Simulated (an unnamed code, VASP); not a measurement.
# Cross-check of HfGe2N4 between VASP and the unnamed code, part 2 of 2

One calculation is typed for both programs; each brings its own data sets. How far apart do they land? Of the first pair: The structure shown is the start of the unnamed-code relaxation below; VASP solves that cell, so the two are compared at the walk's first step.

VASP 6.6.1 and the unnamed code.

So far: Set-up; the unnamed code: relaxation, PBE.

**3. VASP: single point, PBE, start cell, pair 1**

Level of this step: PBE; plane waves and PAW (Hf_pv, N, Ge_d) (VASP).

The same cell, functional, mesh and smearing now go to VASP, with its own data sets.

Lines of VASP's logs that name or quote its potential files are left out.

Input file INCAR:

```
SYSTEM = HfGe2N4
PREC = Accurate
ENCUT = 520
EDIFF = 1E-06
NELM = 120
ISMEAR = -1
SIGMA = 0.02
LREAL = .FALSE.
ALGO = Normal
GGA = PE
NBANDS = 36
LASPH = .TRUE.
LORBIT = 11
LWAVE = .FALSE.
LCHARG = .FALSE.
ISIF = 2
LDIPOL = .TRUE.
IDIPOL = 3
DIPOL = 0.5 0.5 0.5
LVHAR = .TRUE.
GGA_COMPAT = .FALSE.
EFERMI = MIDGAP
NELMDL = -8
KPAR = 2
```

Input file POSCAR:

```
HfGe2N4
1.0
    3.0831140000      0.0000000000      0.0000000000
   -1.5415570000      2.6700550000      0.0000000000
    0.0000000000      0.0000000000     41.8000000000
Hf N Ge
1 4 2
Direct
    0.0000000000      0.0000000000      0.5000000000
    0.3333333333      0.6666666667      0.5353775837
    0.6666666667      0.3333333333      0.4646224163
    0.6666666667      0.3333333333      0.5876126555
    0.3333333333      0.6666666667      0.4123873445
    0.3333333333      0.6666666667      0.5788536603
    0.6666666667      0.3333333333      0.4211463397
```

Input file KPOINTS:

```
Automatic mesh
0
Gamma
9 9 1
0 0 0
```

The projector-augmented-wave data sets are Hf_pv, N and Ge_d (PBE family, release 64).

Command:

```
$ mpirun -np 2 vasp_std
```

Numbers of over 12 decimals in the logs are rounded to 6 here.

Output:

```text
[banner, memory and clock lines left out]
running    2 mpi-ranks, on    1 nodes
 distrk:  each k-point on    1 cores,    2 groups
 distr:  one band on    1 cores,    1 groups

 POSCAR found type information on POSCAR HfN Ge
 POSCAR found :  3 types and       7 ions
 LDA part: xc-table for (Slater+PW92), standard interpolation
 POSCAR, INCAR and KPOINTS ok, starting setup
 FFT: planning ... GRIDC
 FFT: planning ... GRID_SOFT
 FFT: planning ... GRID
 WAVECAR not read
 entering main loop
       N       E                     dE             d eps       ncg     rms          rms(c)
DAV:   1     0.591602227578E+03    0.59160E+03   -0.28616E+04  1084   0.198E+03
DAV:   2     0.370629467628E+02   -0.55454E+03   -0.53961E+03  1144   0.527E+02
DAV:   3    -0.593027262269E+02   -0.96366E+02   -0.94875E+02  1212   0.181E+02
DAV:   4    -0.642414643320E+02   -0.49387E+01   -0.49170E+01  1168   0.509E+01
DAV:   5    -0.643927970788E+02   -0.15133E+00   -0.15119E+00  1300   0.776E+00
DAV:   6    -0.643949096055E+02   -0.21125E-02   -0.21120E-02  1384   0.869E-01
DAV:   7    -0.643949623010E+02   -0.52695E-04   -0.52694E-04  1304   0.120E-01
DAV:   8    -0.643949642597E+02   -0.19587E-05   -0.19586E-05  1296   0.207E-02    0.464E+01
DAV:   9    -0.544792348290E+02    0.99157E+01   -0.61526E+01  1272   0.555E+01    0.457E+01
DAV:  10    -0.539953093273E+02    0.48393E+00   -0.58014E+00  1012   0.108E+01    0.377E+01
DAV:  11    -0.548847100544E+02   -0.88940E+00   -0.62338E+00  1168   0.156E+01    0.119E+01
DAV:  12    -0.537452342590E+02    0.11395E+01   -0.68823E+00  1012   0.111E+01    0.508E+00
DAV:  13    -0.537663720113E+02   -0.21138E-01   -0.44941E-01  1064   0.431E+00    0.310E+00
DAV:  14    -0.537657510573E+02    0.62095E-03   -0.15471E-02  1196   0.821E-01    0.234E+00
[...]
DAV:  25    -0.537638079396E+02   -0.29994E-04   -0.27374E-06   912   0.772E-03    0.483E-03
DAV:  26    -0.537638479502E+02   -0.40011E-04   -0.18720E-06   728   0.818E-03    0.133E-03
DAV:  27    -0.537638560038E+02   -0.80536E-05   -0.41112E-07   772   0.391E-03    0.294E-03
DAV:  28    -0.537638657157E+02   -0.97120E-05   -0.21667E-07   720   0.231E-03    0.121E-03
DAV:  29    -0.537638696040E+02   -0.38882E-05   -0.14931E-07   712   0.230E-03    0.791E-04
DAV:  30    -0.537638717991E+02   -0.21951E-05   -0.56883E-08   724   0.156E-03    0.116E-03
DAV:  31    -0.537638730357E+02   -0.12366E-05   -0.29517E-08   668   0.101E-03    0.141E-03
DAV:  32    -0.537638735082E+02   -0.47252E-06   -0.13822E-08   716   0.595E-04
   1 F= -.53763874E+02 E0= -.53762787E+02  d E =-.217264E-02
```

OUTCAR, selected parts (step 3):

```text
ion  position               nearest neighbor table
   1  0.000  0.000  0.500-   2 2.31   3 2.31   3 2.31   2 2.31   3 2.31   2 2.31
   2  0.333  0.667  0.535-   6 1.82   1 2.31   1 2.31   1 2.31
   3  0.667  0.333  0.465-   7 1.82   1 2.31   1 2.31   1 2.31
   4  0.667  0.333  0.588-   6 1.82   6 1.82   6 1.82
   5  0.333  0.667  0.412-   7 1.82   7 1.82   7 1.82
   6  0.333  0.667  0.579-   4 1.82   4 1.82   4 1.82   2 1.82
   7  0.667  0.333  0.421-   5 1.82   5 1.82   5 1.82   3 1.82

  LATTYP: Found a hexagonal cell.
 ALAT       =     3.0831140000
 C/A-ratio  =    13.5577211871

 Subroutine GETGRP returns: Found 12 space group operations
 (whereof 12 operations were pure point group operations)

The static configuration has the point symmetry D_3d.

 Found     12 irreducible k-points:

   k-points           NKPTS =     12   k-points in BZ     NKDIM =     12   number of bands    NBANDS=     36

   dimension x,y,z NGX =    24 NGY =   24 NGZ =  320
   dimension x,y,z NGXF=    48 NGYF=   48 NGZF=  640

   ENCUT  =  520.0 eV  38.22 Ry    6.18 a.u.   5.73  5.73 77.72*2*pi/ulx,y,z

   NELECT =      58.0000    total number of electrons

 k-points in reciprocal lattice and weights: Automatic mesh
   0.00000000  0.00000000  0.00000000       0.012
   0.11111111  0.00000000  0.00000000       0.074
   0.22222222  0.00000000  0.00000000       0.074
   0.33333333  0.00000000  0.00000000       0.074
   0.44444444  0.00000000  0.00000000       0.074
   0.11111111  0.11111111  0.00000000       0.074
   0.22222222  0.11111111  0.00000000       0.148
   0.33333333  0.11111111  0.00000000       0.148
   0.44444444  0.11111111  0.00000000       0.074
   0.22222222  0.22222222  0.00000000       0.074
   0.33333333  0.22222222  0.00000000       0.148
   0.33333333  0.33333333  0.00000000       0.025

 dipolmoment           0.000000      0.000000      0.000000 electrons x Angstroem

 average (electrostatic) potential at core
       1 -44.0986       2 -69.4640       3 -69.4640       4 -71.1476       5 -71.1476
       6 -81.9640       7 -81.9640

 E-fermi :  -1.8441

 k-point     1 :       0.0000    0.0000    0.0000
  band No.  band energies     occupation
    ...
     25      -3.9459      2.00000
     26      -3.6336      2.00000
     27      -3.6336      2.00000
     28      -1.8341      0.75513
     29      -1.8341      0.75512
     30      -1.5299      0.00000
     31      -0.1301      0.00000
     32       0.5889      0.00000
     33       1.1090      0.00000
     34       1.1090      0.00000
    ...

 k-point     2 :       0.1111    0.0000    0.0000
  band No.  band energies     occupation
    ...
     25      -4.0448      2.00000
     26      -3.5356      2.00000
     27      -3.4082      2.00000
     28      -2.5830      2.00000
     29      -2.0196      1.99969
     30      -0.9510      0.00000
     31       0.1865      0.00000
     32       0.7852      0.00000
     33       1.0977      0.00000
     34       1.3987      0.00000
    ...

 k-point     3 :       0.2222    0.0000    0.0000
  band No.  band energies     occupation
    ...
     25      -4.1657      2.00000
     26      -3.8260      2.00000
     27      -3.4758      2.00000
     28      -3.4197      2.00000
     29      -2.3217      2.00000
     30      -0.8352      0.00000
     31       0.6522      0.00000
     32       1.1918      0.00000
     33       1.4399      0.00000
     34       2.1771      0.00000
    ...

  Total        6.9620246      6.9620243     -8.2327310     -0.0000000      0.0000000      0.0000000
  in kB       32.4160477     32.4160466    -38.3326138     -0.0000000      0.0000000      0.0000000
  external PRESSURE =       8.8331602 kB  Pullay stress =       0.0000000 kB

  energy-cutoff  :      520.00
  volume of cell :      344.10
      direct lattice vectors                 reciprocal lattice vectors
     3.083114000  0.000000000  0.000000000     0.324347397  0.187262060  0.000000000
    -1.541557000  2.670055000  0.000000000     0.000000000  0.374524120  0.000000000
     0.000000000  0.000000000 41.800000000     0.000000000  0.000000000  0.023923445

 POSITION                                       TOTAL-FORCE (eV/Angst)
 -----------------------------------------------------------------------------------
      0.00000      0.00000     20.90000        -0.000000      0.000000      0.000000
     -0.00000      1.78004     22.37878        -0.000000     -0.000000     -5.356179
      1.54156      0.89002     19.42122         0.000000      0.000000      5.356179
      1.54156      0.89002     24.56221        -0.000000      0.000000      2.464616
     -0.00000      1.78004     17.23779        -0.000000      0.000000     -2.464616
     -0.00000      1.78004     24.19608         0.000000      0.000000     -1.573541
      1.54156      0.89002     17.60392         0.000000     -0.000000      1.573541
 -----------------------------------------------------------------------------------
    total drift:                               -0.000000      0.000000     -0.000000

  FREE ENERGIE OF THE ION-ELECTRON SYSTEM (eV)
  ---------------------------------------------------
  free  energy   TOTEN  =       -53.7638735082 eV

  energy  without entropy=      -53.7617008663  energy(sigma->0) =      -53.76278719

 vacuum level on the upper side and lower side of the slab         2.570         2.570

 total charge
# of ion       s       p       d       tot
------------------------------------------
    1        0.314   6.572   1.492   8.378
    2        1.237   2.482   0.000   3.720
    3        1.237   2.482   0.000   3.720
    4        1.217   2.614   0.000   3.831
    5        1.217   2.614   0.000   3.831
    6        1.008   1.391  10.395  12.794
    7        1.008   1.391  10.395  12.794
--------------------------------------------------
tot          7.238  19.547  22.283  49.068

[... 3 further parts left out ...]
```

**4. Side by side**

Known differences besides the potentials themselves: the unnamed code cuts the interaction across the vacuum, VASP repeats the sheet with a dipole correction (LDIPOL); the data sets hold 74 valence electrons in the unnamed code (on its PAW soft_1 files) and 58 in VASP; the cutoff is 420 eV in the unnamed code and 520 eV in VASP. Total energies have different zeros and are not compared.

Forces (eV/Å; atoms numbered as in POSCAR):

```csv
atom,"unnamed code x, y, z","VASP x, y, z"
Hf1,"0.000, 0.000, 0.000","0.000, 0.000, 0.000"
N2,"0.000, 0.000, -5.280","0.000, 0.000, -5.356"
N3,"0.000, 0.000, 5.280","0.000, 0.000, 5.356"
N4,"0.000, 0.000, 2.484","0.000, 0.000, 2.465"
N5,"0.000, 0.000, -2.484","0.000, 0.000, -2.465"
Ge6,"0.000, 0.000, -1.540","0.000, 0.000, -1.574"
Ge7,"0.000, 0.000, 1.540","0.000, 0.000, 1.574"
```

The forces differ by 26 meV/Å r.m.s., which is 1.4 % of the r.m.s. force of 1.883 eV/Å (both taken over all components). Where the cell holds vacuum, a pressure given here is an average over it and none of the material.

**5. The unnamed code: relaxation, PBE**

This run makes the geometry at which the two programs are then compared.

The structure compared here is the end of the unnamed-code relaxation.

This is the run of step 2 again, met here at its other cell.

**6. VASP: single point, PBE, relaxed cell, pair 2**

The same cell, functional, mesh and smearing now go to VASP, with its own data sets.

INCAR is that of step 3.

Input file POSCAR:

```
HfGe2N4
1.0
    3.1650972786      0.0000000000      0.0000000000
   -1.5825486393      2.7410546487      0.0000000000
    0.0000000000      0.0000000000     41.8000000000
Hf N Ge
1 4 2
Direct
    0.0000000000      0.0000000000      0.5000000000
    0.3333333333      0.6666666667      0.5280407883
    0.6666666667      0.3333333333      0.4719592117
    0.6666666667      0.3333333333      0.5867794747
    0.3333333333      0.6666666667      0.4132205253
    0.3333333333      0.6666666667      0.5729767413
    0.6666666667      0.3333333333      0.4270232587
```

KPOINTS is that of step 3.

Command:

```
$ mpirun -np 2 vasp_std
```

Output:

```text
[... set-up lines as in an earlier step ...]
 entering main loop
       N       E                     dE             d eps       ncg     rms          rms(c)
DAV:   1     0.576719197030E+03    0.57672E+03   -0.28456E+04  1084   0.192E+03
DAV:   2     0.326151698144E+02   -0.54410E+03   -0.53270E+03  1148   0.499E+02
DAV:   3    -0.614886727513E+02   -0.94104E+02   -0.93676E+02  1248   0.179E+02
DAV:   4    -0.655146311488E+02   -0.40260E+01   -0.40068E+01  1144   0.476E+01
[...]
DAV:  25    -0.559734751442E+02   -0.18453E-05   -0.20641E-08   556   0.785E-04    0.158E-04
DAV:  26    -0.559734764417E+02   -0.12975E-05   -0.11877E-08   528   0.589E-04    0.805E-05
DAV:  27    -0.559734773799E+02   -0.93818E-06   -0.19231E-08   604   0.434E-04
   1 F= -.55973477E+02 E0= -.55973477E+02  d E =-.247169E-14
```

From OUTCAR (step 6):

```text
  Total       -0.5272227     -0.5272227     -0.5202653     -0.0000000     -0.0000000      0.0000000
  in kB       -2.3292905     -2.3292905     -2.2985524     -0.0000000     -0.0000000      0.0000000
  external PRESSURE =      -2.3190445 kB  Pullay stress =       0.0000000 kB

 POSITION                                       TOTAL-FORCE (eV/Angst)
 -----------------------------------------------------------------------------------
      0.00000      0.00000     20.90000        -0.000000      0.000000      0.000000
     -0.00000      1.82737     22.07210        -0.000000      0.000000     -0.106348
      1.58255      0.91368     19.72790        -0.000000     -0.000000      0.106348
      1.58255      0.91368     24.52738         0.000000      0.000000     -0.016467
     -0.00000      1.82737     17.27262        -0.000000     -0.000000      0.016467
     -0.00000      1.82737     23.95043        -0.000000     -0.000000     -0.012158
      1.58255      0.91368     17.84957         0.000000      0.000000      0.012158
 -----------------------------------------------------------------------------------
    total drift:                                0.000000      0.000000      0.000000

  FREE ENERGIE OF THE ION-ELECTRON SYSTEM (eV)
  ---------------------------------------------------
  free  energy   TOTEN  =       -55.9734773799 eV

  energy  without entropy=      -55.9734773799  energy(sigma->0) =      -55.97347738

[... 1 part as in an earlier step ...]

[... 2 further parts left out ...]
[key lines of the parts left out:]
E-fermi :  -3.0594
```

**7. Differences**

What differs besides the data sets and the points named for the pairs above, as far as they apply: the data sets hold 74 valence electrons in the unnamed code (on its PAW soft_1 files) and 58 in VASP. Total energies have different zeros and are not compared.

Compared:

```csv
quantity,unnamed code,VASP,difference
gap on the k mesh (eV),1.171,1.223,-0.052
```

Forces (eV/Å; atoms numbered as in POSCAR):

```csv
atom,"unnamed code x, y, z","VASP x, y, z"
Hf1,"0.000, 0.000, 0.000","0.000, 0.000, 0.000"
N2,"0.000, 0.000, 0.001","0.000, 0.000, -0.106"
N3,"0.000, 0.000, -0.001","0.000, 0.000, 0.106"
N4,"0.000, 0.000, 0.000","0.000, 0.000, -0.016"
N5,"0.000, 0.000, 0.000","0.000, 0.000, 0.016"
Ge6,"0.000, 0.000, -0.001","0.000, 0.000, -0.012"
Ge7,"0.000, 0.000, 0.001","0.000, 0.000, 0.012"
```

The forces differ by 34 meV/Å r.m.s., where the r.m.s. force is 0.000 eV/Å in the unnamed code and 0.033 eV/Å in VASP: the atoms lie near their places of rest in the unnamed code, so a percentage would say little (all taken over all components). A gap on the mesh is an upper bound, since the band edges may lie between its points; neither run holds spin-orbit coupling, which can move the band edges of a compound of Hf. Where the cell holds vacuum, a pressure given here is an average over it and none of the material.

**8. Other set-ups**

Further runs change the set-up of one program: the unnamed code's method, potentials or start, or VASP's data sets, cutoff or form of LDA. The table gives the unnamed code less VASP for each quantity, since a change that brings one quantity closer may part another.

```csv
run,r.m.s. force difference (meV/Å),gap on the k mesh (eV)
as above,34,-0.052
"VASP with the data sets Hf_pv, N and Ge_sv_GW and a cutoff of 540 eV",32,-0.061
```

**9. What came out**

* r.m.s. force difference (single point, PBE, start cell, pair 1): 1.4 % of the r.m.s. force
* r.m.s. force difference (single point, PBE, relaxed cell, pair 2): 34 meV/Å
* difference in gap on the k mesh (single point, PBE, relaxed cell, pair 2): -0.052 eV

In words: The r.m.s. force difference is 34 meV/Å (single point, PBE, relaxed cell, pair 2), beyond the 12 meV/Å picked in this series as the mark of a large difference. The data sets hold unlike numbers of valence electrons (74 in the unnamed code and 58 in VASP), so part of the differences may come from the potentials. For single point, PBE, relaxed cell, pair 2, no further run moves any of the tabulated differences by more than a quarter of its size. How closely two codes agree says nothing of how well the functional describes the real material.

[Lines on the potential files, build, host, timing and source positions are cut from VASP's logs without a mark.]

[Logs are printed without paths, hosts, clocks, repeated set-up lines and the standing remarks that a program may print on its own settings, such as how far it seeks lower states.]

[Hosts, paths, dates, database ids (printed as entryN), source tags and the programs' standing remarks are cut or masked in the printed files.]

[VASP runs that did not converge can be left out without a line of their own.]
